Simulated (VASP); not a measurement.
OSZICAR of a VASP run on Yb (fcc):

### OSZICAR
```
       N       E                     dE             d eps       ncg     rms          rms(c)
DAV:   1    -0.291709841142E+02   -0.29171E+02   -0.46594E+03  1184   0.925E+02
DAV:   2    -0.335340667915E+02   -0.43631E+01   -0.42918E+01  1432   0.517E+01
DAV:   3    -0.335643173283E+02   -0.30251E-01   -0.30168E-01  1672   0.482E+00
DAV:   4    -0.335643667119E+02   -0.49384E-04   -0.49384E-04  1568   0.155E-01
DAV:   5    -0.335643667828E+02   -0.70902E-07   -0.70739E-07  1568   0.513E-03    0.973E+00
DAV:   6    -0.333459697675E+02    0.21840E+00   -0.38191E-01  1152   0.603E+00    0.547E+00
DAV:   7    -0.335077085113E+02   -0.16174E+00   -0.87262E-02  1152   0.377E+00    0.327E-01
DAV:   8    -0.333732264589E+02    0.13448E+00   -0.57298E-02  1200   0.282E+00    0.760E-02
DAV:   9    -0.334809012016E+02   -0.10767E+00   -0.31895E-02  1216   0.157E+00    0.892E-02
DAV:  10    -0.334809221106E+02   -0.20909E-04   -0.10796E-04  1616   0.104E-01    0.899E-02
DAV:  11    -0.334800007350E+02    0.92138E-03   -0.37508E-06  1232   0.239E-02    0.900E-02
DAV:  12    -0.334774211732E+02    0.25796E-02   -0.49455E-04  1184   0.191E-01    0.298E-01
DAV:  13    -0.334534428372E+02    0.23978E-01   -0.69692E-03  1152   0.967E-01    0.748E-02
DAV:  14    -0.334536433972E+02   -0.20056E-03   -0.15969E-04  1440   0.130E-01    0.575E-02
DAV:  15    -0.334534379842E+02    0.20541E-03   -0.14691E-04  1184   0.826E-02    0.839E-02
DAV:  16    -0.334535868554E+02   -0.14887E-03   -0.56864E-05  1312   0.806E-02    0.520E-02
DAV:  17    -0.334534574091E+02    0.12945E-03   -0.16643E-04  1256   0.755E-02    0.380E-02
DAV:  18    -0.334534729013E+02   -0.15492E-04   -0.64643E-06  1288   0.243E-02    0.319E-02
DAV:  19    -0.334534815033E+02   -0.86020E-05   -0.17867E-05  1240   0.330E-02    0.245E-02
DAV:  20    -0.334534891656E+02   -0.76623E-05   -0.33559E-05  1320   0.683E-02    0.152E-02
DAV:  21    -0.334534933405E+02   -0.41750E-05   -0.75569E-06  1344   0.311E-02    0.884E-03
DAV:  22    -0.334534921564E+02    0.11841E-05   -0.43422E-07  1424   0.102E-02    0.112E-02
DAV:  23    -0.334534912618E+02    0.89458E-06   -0.95373E-07  1232   0.114E-02    0.235E-03
DAV:  24    -0.334534902548E+02    0.10070E-05   -0.20068E-07  1312   0.463E-03    0.473E-04
DAV:  25    -0.334534906034E+02   -0.34852E-06   -0.79282E-09   584   0.886E-04    0.330E-04
DAV:  26    -0.334534900508E+02    0.55254E-06   -0.10491E-08   576   0.147E-03    0.395E-04
DAV:  27    -0.334534899538E+02    0.97059E-07   -0.93330E-09   576   0.135E-03
   1 F= -.33453490E+02 E0= -.33453643E+02  d E =0.458754E-03
```

Question: Which electronic solver shows in the log?

Answer: It is blocked Davidson (ALGO = Normal, or the opening steps of other solvers). The INCAR had ALGO = Normal.

Question: Can the final energy be trusted as converged?

Answer: The calculation finished and met its thresholds. It stopped with EDIFF = 1E-7, NELM = 100 (r2SCAN meta-GGA, plane waves, VASP's PBE PAW potentials (set 64)). The 4f electrons are frozen in the core of the lanthanide potential, so the filled 4f levels are missing from the bands. Yb metal is divalent, with a full 4f shell that carries no moment.

The compound is Yb in the fcc structure. This cell is one point of a volume scan, at 0.97 of the reference volume.
